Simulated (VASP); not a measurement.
Method: MS2 meta-GGA, VASP's PBE PAW potentials (set 64) (plane waves; VASP).

A VASP calculation is set up with these files.

### POSCAR
```
PtSe2
1.0
  1.8865549587  -3.2676092814   0.0000000000
  1.8865549587   3.2676092814   0.0000000000
  0.0000000000   0.0000000000   5.9570604387
Pt Se
1 2
Cart
  0.0000000000   0.0000000000   0.0000000000
  1.8865549587   1.0892052722   1.3216990144
  1.8865549587  -1.0892052722   4.6353614243
```

### KPOINTS
```
K-points
0
G
 7 7 4
0 0 0
```

### INCAR
```
SYSTEM = PtSe2
PREC = Accurate
ENCUT = 520
EDIFF = 1E-7
NELM = 100
ALGO = Normal
LREAL = .FALSE.
LASPH = .TRUE.
ISMEAR = 0
SIGMA = 0.05
METAGGA = MS2
LMIXTAU = .TRUE.
LMAXMIX = 6
LWAVE = .FALSE.
LCHARG = .FALSE.
ISIF = 4
IBRION = 2
NSW = 30
EDIFFG = -0.01
```

POTCAR, in this order: Pt Se (PBE.64 set). Program: vasp_std.

Output

**OSZICAR**
```
...
DAV:   6     0.211155100165E+01    0.70267E-04   -0.21339E-04  1008   0.175E-01    0.198E-02
DAV:   7     0.211144736346E+01   -0.10364E-03   -0.22148E-04   861   0.156E-01    0.785E-03
DAV:   8     0.211144612491E+01   -0.12385E-05   -0.17265E-05   952   0.487E-02    0.509E-03
DAV:   9     0.211144083311E+01   -0.52918E-05   -0.29224E-06  1029   0.181E-02    0.248E-03
DAV:  10     0.211144501936E+01    0.41863E-05   -0.18036E-06  1029   0.152E-02    0.157E-03
DAV:  11     0.211144389372E+01   -0.11256E-05   -0.15181E-07   693   0.395E-03    0.666E-04
DAV:  12     0.211144409442E+01    0.20070E-06   -0.79337E-08   658   0.276E-03    0.367E-04
DAV:  13     0.211144328823E+01   -0.80619E-06   -0.16801E-08   483   0.140E-03    0.141E-04
DAV:  14     0.211144379400E+01    0.50576E-06   -0.49696E-09   455   0.765E-04    0.872E-05
DAV:  15     0.211144357260E+01   -0.22139E-06   -0.93145E-10   434   0.309E-04    0.522E-05
DAV:  16     0.211144367304E+01    0.10044E-06   -0.34555E-10   420   0.189E-04    0.257E-05
DAV:  17     0.211144355259E+01   -0.12045E-06   -0.16173E-10   420   0.151E-04    0.119E-05
DAV:  18     0.211144357104E+01    0.18455E-07   -0.15437E-11   420   0.414E-05
   3 F= 0.21114436E+01 E0= 0.21114436E+01  d E =-.698326E-01
       N       E                     dE             d eps       ncg     rms          rms(c)
DAV:   1     0.211166929579E+01    0.22574E-03   -0.53768E-02   840   0.148E+00    0.132E-01
DAV:   2     0.211123834533E+01   -0.43095E-03   -0.25263E-03   889   0.404E-01    0.580E-02
DAV:   3     0.211126631383E+01    0.27969E-04   -0.10512E-04  1071   0.946E-02    0.308E-02
DAV:   4     0.211126480225E+01   -0.15116E-05   -0.54669E-05   924   0.736E-02    0.108E-02
DAV:   5     0.211126121590E+01   -0.35863E-05   -0.14913E-05   875   0.465E-02    0.589E-03
DAV:   6     0.211126295711E+01    0.17412E-05   -0.18119E-06  1015   0.160E-02    0.196E-03
DAV:   7     0.211126012137E+01   -0.28357E-05   -0.17121E-06   875   0.139E-02    0.822E-04
DAV:   8     0.211126113050E+01    0.10091E-05   -0.17126E-07   798   0.497E-03    0.488E-04
DAV:   9     0.211126069472E+01   -0.43578E-06   -0.27914E-08   476   0.170E-03    0.268E-04
DAV:  10     0.211126105007E+01    0.35535E-06   -0.14090E-08   441   0.135E-03    0.141E-04
DAV:  11     0.211126094158E+01   -0.10848E-06   -0.24207E-09   420   0.504E-04    0.508E-05
DAV:  12     0.211126098055E+01    0.38964E-07   -0.55837E-10   420   0.220E-04
   4 F= 0.21112610E+01 E0= 0.21112610E+01  d E =-.700152E-01
       N       E                     dE             d eps       ncg     rms          rms(c)
DAV:   1     0.208701159104E+01   -0.24249E-01   -0.97560E-01   840   0.705E+00    0.680E-01
DAV:   2     0.210382445584E+01    0.16813E-01   -0.47171E-02   959   0.198E+00    0.341E-01
DAV:   3     0.210519081543E+01    0.13664E-02   -0.11417E-02   980   0.101E+00    0.184E-01
DAV:   4     0.210570030934E+01    0.50949E-03   -0.35253E-03  1085   0.556E-01    0.754E-02
DAV:   5     0.210560286778E+01   -0.97442E-04   -0.53890E-04   917   0.260E-01    0.456E-02
DAV:   6     0.210562458099E+01    0.21713E-04   -0.19667E-04  1036   0.163E-01    0.145E-02
DAV:   7     0.210558033619E+01   -0.44245E-04   -0.59855E-05   868   0.949E-02    0.764E-03
DAV:   8     0.210558827176E+01    0.79356E-05   -0.15199E-05  1022   0.440E-02    0.489E-03
DAV:   9     0.210558358029E+01   -0.46915E-05   -0.27725E-06   973   0.170E-02    0.143E-03
DAV:  10     0.210558533749E+01    0.17572E-05   -0.39970E-07  1106   0.776E-03    0.856E-04
DAV:  11     0.210558318390E+01   -0.21536E-05   -0.10965E-07   686   0.417E-03    0.374E-04
DAV:  12     0.210558449376E+01    0.13099E-05   -0.12343E-07   791   0.394E-03    0.149E-04
DAV:  13     0.210558408010E+01   -0.41366E-06   -0.61156E-09   469   0.785E-04    0.110E-04
DAV:  14     0.210558460174E+01    0.52164E-06   -0.11694E-09   462   0.424E-04    0.290E-05
DAV:  15     0.210558403788E+01   -0.56386E-06   -0.83303E-10   455   0.379E-04    0.302E-05
DAV:  16     0.210558430938E+01    0.27151E-06   -0.12449E-10   441   0.129E-04    0.129E-05
DAV:  17     0.210558427879E+01   -0.30598E-07   -0.10495E-11   441   0.341E-05
   5 F= 0.21055843E+01 E0= 0.21055843E+01  d E =-.567670E-02
       N       E                     dE             d eps       ncg     rms          rms(c)
DAV:   1     0.209564563122E+01   -0.99387E-02   -0.46238E-01   847   0.485E+00    0.465E-01
DAV:   2     0.210360426092E+01    0.79586E-02   -0.22209E-02   973   0.137E+00    0.234E-01
DAV:   3     0.210419211787E+01    0.58786E-03   -0.54381E-03   980   0.700E-01    0.127E-01
DAV:   4     0.210443766615E+01    0.24555E-03   -0.16310E-03  1057   0.379E-01    0.514E-02
DAV:   5     0.210438826243E+01   -0.49404E-04   -0.25678E-04   945   0.179E-01    0.317E-02
DAV:   6     0.210440417268E+01    0.15910E-04   -0.95097E-05  1008   0.114E-01    0.101E-02
DAV:   7     0.210437727866E+01   -0.26894E-04   -0.28907E-05   889   0.662E-02    0.524E-03
DAV:   8     0.210438388492E+01    0.66063E-05   -0.73787E-06   987   0.304E-02    0.344E-03
DAV:   9     0.210438097804E+01   -0.29069E-05   -0.13298E-06  1022   0.119E-02    0.951E-04
DAV:  10     0.210438230477E+01    0.13267E-05   -0.18675E-07   869   0.535E-03    0.578E-04
DAV:  11     0.210438066193E+01   -0.16428E-05   -0.58914E-08   623   0.289E-03    0.241E-04
DAV:  12     0.210438171630E+01    0.10544E-05   -0.65447E-08   644   0.291E-03    0.100E-04
DAV:  13     0.210438143530E+01   -0.28099E-06   -0.34525E-09   469   0.600E-04    0.649E-05
DAV:  14     0.210438177150E+01    0.33619E-06   -0.57901E-10   462   0.293E-04    0.186E-05
DAV:  15     0.210438140453E+01   -0.36697E-06   -0.41935E-10   434   0.265E-04    0.181E-05
DAV:  16     0.210438157211E+01    0.16758E-06   -0.55952E-11   441   0.859E-05    0.965E-06
DAV:  17     0.210438158111E+01    0.90076E-08   -0.11033E-12   441   0.365E-05
   6 F= 0.21043816E+01 E0= 0.21043816E+01  d E =-.687940E-02
       N       E                     dE             d eps       ncg     rms          rms(c)
DAV:   1     0.210435961583E+01   -0.21956E-04   -0.10954E-03   847   0.236E-01    0.225E-02
DAV:   2     0.210437724935E+01    0.17634E-04   -0.51749E-05   959   0.662E-02    0.113E-02
DAV:   3     0.210437975286E+01    0.25035E-05   -0.13257E-05   987   0.343E-02    0.619E-03
DAV:   4     0.210438007977E+01    0.32691E-06   -0.37662E-06  1057   0.183E-02    0.248E-03
DAV:   5     0.210437955033E+01   -0.52944E-06   -0.60349E-07   931   0.865E-03    0.156E-03
DAV:   6     0.210438039428E+01    0.84395E-06   -0.22361E-07   829   0.557E-03    0.480E-04
DAV:   7     0.210437944340E+01   -0.95088E-06   -0.67314E-08   567   0.320E-03    0.248E-04
DAV:   8     0.210437991647E+01    0.47307E-06   -0.17196E-08   420   0.146E-03    0.152E-04
DAV:   9     0.210437976004E+01   -0.15643E-06   -0.32445E-09   420   0.600E-04    0.401E-05
DAV:  10     0.210437985432E+01    0.94281E-07   -0.56849E-10   420   0.279E-04
   7 F= 0.21043799E+01 E0= 0.21043799E+01  d E =-.688113E-02
       N       E                     dE             d eps       ncg     rms          rms(c)
DAV:   1     0.210438486571E+01    0.51057E-05   -0.30553E-03   840   0.351E-01    0.309E-02
DAV:   2     0.210436117546E+01   -0.23690E-04   -0.14365E-04   889   0.950E-02    0.139E-02
DAV:   3     0.210436105415E+01   -0.12131E-06   -0.51574E-06  1071   0.209E-02    0.736E-03
DAV:   4     0.210436195959E+01    0.90544E-06   -0.26993E-06   890   0.165E-02    0.229E-03
DAV:   5     0.210436147549E+01   -0.48410E-06   -0.84128E-07   882   0.112E-02    0.139E-03
DAV:   6     0.210436133631E+01   -0.13919E-06   -0.81875E-08   763   0.352E-03    0.474E-04
DAV:   7     0.210436171046E+01    0.37416E-06   -0.93041E-08   658   0.324E-03    0.206E-04
DAV:   8     0.210436147267E+01   -0.23779E-06   -0.96272E-09   434   0.109E-03    0.100E-04
DAV:   9     0.210436158555E+01    0.11288E-06   -0.20789E-09   420   0.455E-04    0.736E-05
DAV:  10     0.210436150155E+01   -0.84003E-07   -0.96102E-10   420   0.348E-04
   8 F= 0.21043615E+01 E0= 0.21043615E+01  d E =-.183528E-04
```

OUTCAR:
```
------------------------ aborting loop because EDIFF is reached ----------------------------------------
  FORCE on cell =-STRESS in cart. coord.  units (eV):
  Direction    XX          YY          ZZ          XY          YZ          ZX
  --------------------------------------------------------------------------------------
  Total       -0.0482379     -0.0482379     -0.0523247      0.0000000      0.0000000      0.0000000
  in kB       -1.0522946     -1.0522947     -1.1414462      0.0000000      0.0000000      0.0000000
  external PRESSURE =      -1.0820118 kB  Pullay stress =       0.0000000 kB
  volume of cell :       73.44
      direct lattice vectors                 reciprocal lattice vectors
     1.848194039 -3.201166151  0.000000000     0.270534365 -0.156193080  0.000000000
     1.848194039  3.201166151 -0.000000000     0.270534365  0.156193080 -0.000000000
     0.000000000  0.000000000  6.206915135     0.000000000  0.000000000  0.161110629
 POSITION                                       TOTAL-FORCE (eV/Angst)
 -----------------------------------------------------------------------------------
      1.84819     -3.20117      0.00000        -0.000000     -0.000000      0.000000
      1.84819      1.06706      1.29879         0.000000      0.000000      0.003225
      1.84819     -1.06706      4.90813        -0.000000     -0.000000     -0.003225
 -----------------------------------------------------------------------------------
    total drift:                                0.000000     -0.000000     -0.000000
  FREE ENERGIE OF THE ION-ELECTRON SYSTEM (eV)
  ---------------------------------------------------
  free  energy   TOTEN  =         2.1043615016 eV

  energy  without entropy=        2.1043615016  energy(sigma->0) =        2.10436150

 reached required accuracy - stopping structural energy minimisation
```
(Selected blocks of OUTCAR.)

File CONTCAR:
```
PtSe2
   1.00000000000000
     1.8481940392625804   -3.2011661514408360    0.0000000000000000
     1.8481940392625804    3.2011661514408360   -0.0000000000000000
     0.0000000000000000    0.0000000000000001    6.2069151352342011
  Pt              Se
     1     2
Direct
     1.0000000000000000    0.0000000000000000    0.0000000000000000
     0.3333330000000032    0.6666669999999968    0.2092486879830565
     0.6666669999999968    0.3333330000000032    0.7907513120169434
```

File OUTCAR:
```
 val. band max:        3.6249675999   @ k =   0.1429   0.0000   0.0000

 cond. band min:       4.6991740189   @ k =   0.0000   0.2857   0.2500


 Fermi energy:         3.9013850586

 k-point     1 :       0.0000    0.0000    0.0000
  band No.  band energies     occupation
      1     -11.0858      2.00000
      2      -9.0566      2.00000
      3      -2.2866      2.00000
      4      -1.9545      2.00000
      5      -1.9545      2.00000
      6       0.3070      2.00000
      7       0.3070      2.00000
      8       1.7807      2.00000
      9       3.3563      2.00000
     10       3.3563      2.00000
     11       3.4602      2.00000
     12       6.5128      0.00000
     13       6.5128      0.00000
     14       8.3947      0.00000
     15       8.8473      0.00000

 k-point     2 :       0.1429    0.0000    0.0000
  band No.  band energies     occupation
      1     -10.8591      2.00000
      2      -9.0840      2.00000
      3      -2.0657      2.00000
      4      -1.9326      2.00000
      5      -1.8166      2.00000
      6      -0.0222      2.00000
      7       0.1658      2.00000
      8       1.3407      2.00000
      9       2.9393      2.00000
     10       3.2828      2.00000
     11       3.6250      2.00000
     12       5.4541      0.00000
     13       6.2877      0.00000
     14       9.4806      0.00000
     15       9.8387      0.00000

 k-point     3 :       0.2857    0.0000    0.0000
  band No.  band energies     occupation
      1     -10.2679      2.00000
      2      -9.1574      2.00000
      3      -2.0360      2.00000
      4      -1.5499      2.00000
      5      -1.4202      2.00000
      6      -0.9554      2.00000
      7       0.0954      2.00000
      8       0.9045      2.00000
      9       2.2556      2.00000
     10       2.6975      2.00000
     11       2.8981      2.00000
     12       5.3014      0.00000
     13       6.2330      0.00000
     14       9.0010      0.00000
     15      10.7338      0.00000
...
```

Unless said otherwise, spin-orbit coupling is left out, though it shifts the bands of the heavy elements here.

The compound is PtSe2 in the 1T layered structure. This cell is one point of a volume scan, at 1.06 of the reference volume. Symmetry was kept, so distortions that lower it aren't found.
